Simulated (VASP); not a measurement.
Calculation: PBE GGA, VASP's PBE PAW potentials (set 64) (plane waves; VASP).

A VASP calculation is set up with these files.

### KPOINTS
```
Automatic mesh
0
Gamma
8 8 8
0 0 0
```

### POSCAR
```
Sr
1
    0.0000000000     3.0543666781     3.0543666781
    3.0543666781     0.0000000000     3.0543666781
    3.0543666781     3.0543666781     0.0000000000
Sr
1
Direct
  0.0000000000   0.0000000000   0.0000000000
```

**INCAR**
```
ALGO  =  Normal
EDIFF  =  1E-7
ENCUT  =  480
GGA  =  PE
ISIF  =  2
ISMEAR  =  0
LASPH  =  .True.
LCHARG  =  .False.
LMAXMIX  =  4
LREAL  =  .False.
LWAVE  =  .False.
NELM  =  100
PREC  =  Accurate
SIGMA  =  0.05
SYSTEM  =  Sr
```

POTCAR, in this order: Sr_sv (PBE.64 set). Program: vasp_std.

The run wrote:

File OSZICAR:
```
       N       E                     dE             d eps       ncg     rms          rms(c)
DAV:   1     0.355332204412E+02    0.35533E+02   -0.47963E+03   522   0.910E+02
DAV:   2    -0.766379388681E-01   -0.35610E+02   -0.35384E+02   549   0.164E+02
DAV:   3    -0.159769402012E+01   -0.15211E+01   -0.15029E+01   844   0.267E+01
DAV:   4    -0.163637303553E+01   -0.38679E-01   -0.38625E-01   746   0.398E+00
DAV:   5    -0.163669539107E+01   -0.32236E-03   -0.32227E-03   817   0.311E-01    0.106E+01
DAV:   6    -0.163829979047E+01   -0.16044E-02   -0.67033E-03   685   0.112E+00    0.599E+00
DAV:   7    -0.163929059697E+01   -0.99081E-03   -0.11335E-02   592   0.146E+00    0.296E-01
DAV:   8    -0.163927731997E+01    0.13277E-04   -0.17870E-03   808   0.270E-01    0.130E-01
DAV:   9    -0.163929539436E+01   -0.18074E-04   -0.26629E-05   642   0.621E-02    0.340E-02
DAV:  10    -0.163931035885E+01   -0.14964E-04   -0.10307E-05   625   0.334E-02    0.386E-02
DAV:  11    -0.163930962433E+01    0.73452E-06   -0.64038E-07   782   0.847E-03    0.123E-02
DAV:  12    -0.163930893818E+01    0.68615E-06   -0.25454E-07   672   0.409E-03    0.416E-03
DAV:  13    -0.163930900638E+01   -0.68202E-07   -0.10040E-08   330   0.105E-03
   1 F= -.16393090E+01 E0= -.16386058E+01  d E =-.140639E-02
```

OUTCAR:
```
------------------------ aborting loop because EDIFF is reached ----------------------------------------
  FORCE on cell =-STRESS in cart. coord.  units (eV):
  Direction    XX          YY          ZZ          XY          YZ          ZX
  --------------------------------------------------------------------------------------
  Total       -0.1792610     -0.1792610     -0.1792610      0.0000000     -0.0000000     -0.0000000
  in kB       -5.0396794     -5.0396794     -5.0396794      0.0000000     -0.0000000     -0.0000000
  external PRESSURE =      -5.0396794 kB  Pullay stress =       0.0000000 kB
  volume of cell :       56.99
      direct lattice vectors                 reciprocal lattice vectors
     0.000000000  3.054366678  3.054366678    -0.163700057  0.163700057  0.163700057
     3.054366678  0.000000000  3.054366678     0.163700057 -0.163700057  0.163700057
     3.054366678  3.054366678  0.000000000     0.163700057  0.163700057 -0.163700057
 POSITION                                       TOTAL-FORCE (eV/Angst)
 -----------------------------------------------------------------------------------
      0.00000      0.00000      0.00000         0.000000     -0.000000      0.000000
 -----------------------------------------------------------------------------------
    total drift:                                0.000000      0.000000      0.000000
  FREE ENERGIE OF THE ION-ELECTRON SYSTEM (eV)
  ---------------------------------------------------
  free  energy   TOTEN  =        -1.6393090064 eV

  energy  without entropy=       -1.6379026159  energy(sigma->0) =       -1.63860581
```
(Selected blocks of OUTCAR.)

### OUTCAR
```
 val. band max:        1.3910772499   @ k =  -0.3750   0.3750   0.0000

 cond. band min:       1.4666952022   @ k =  -0.3750   0.2500   0.1250


 Fermi energy:         1.4444241918

 k-point     1 :       0.0000    0.0000    0.0000
  band No.  band energies     occupation
      1     -35.2245      2.00000
      2     -17.1176      2.00000
      3     -17.1176      2.00000
      4     -17.1176      2.00000
      5      -2.1266      2.00000
      6       3.7687      0.00000
      7       3.7687      0.00000
      8       3.7687      0.00000
      9       5.1777      0.00000

 k-point     2 :       0.1250    0.0000    0.0000
  band No.  band energies     occupation
      1     -35.2228      2.00000
      2     -17.1433      2.00000
      3     -17.1212      2.00000
      4     -17.1212      2.00000
      5      -1.8857      2.00000
      6       3.4159      0.00000
      7       3.8714      0.00000
      8       3.8714      0.00000
      9       5.0518      0.00000

 k-point     3 :       0.2500    0.0000    0.0000
  band No.  band energies     occupation
      1     -35.2187      2.00000
      2     -17.2046      2.00000
      3     -17.1296      2.00000
      4     -17.1296      2.00000
      5      -1.2132      2.00000
      6       2.7116      0.00000
      7       3.9143      0.00000
      8       3.9143      0.00000
      9       5.1310      0.00000

 k-point     4 :       0.3750    0.0000    0.0000
  band No.  band energies     occupation
      1     -35.2145      2.00000
      2     -17.2646      2.00000
      3     -17.1380      2.00000
      4     -17.1380      2.00000
      5      -0.2826      2.00000
      6       1.9847      0.00000
      7       3.7182      0.00000
      8       3.7182      0.00000
      9       5.7453      0.00000

 k-point     5 :       0.5000    0.0000    0.0000
  band No.  band energies     occupation
      1     -35.2128      2.00000
      2     -17.2892      2.00000
      3     -17.1414      2.00000
...
```

The crystal is Sr in the fcc structure, stretched on purpose by 1.5% along each axis. It is a metal: the small gap between the printed band edges comes from the 8 × 8 × 8 k-mesh, which misses the points where the bands meet the Fermi level.
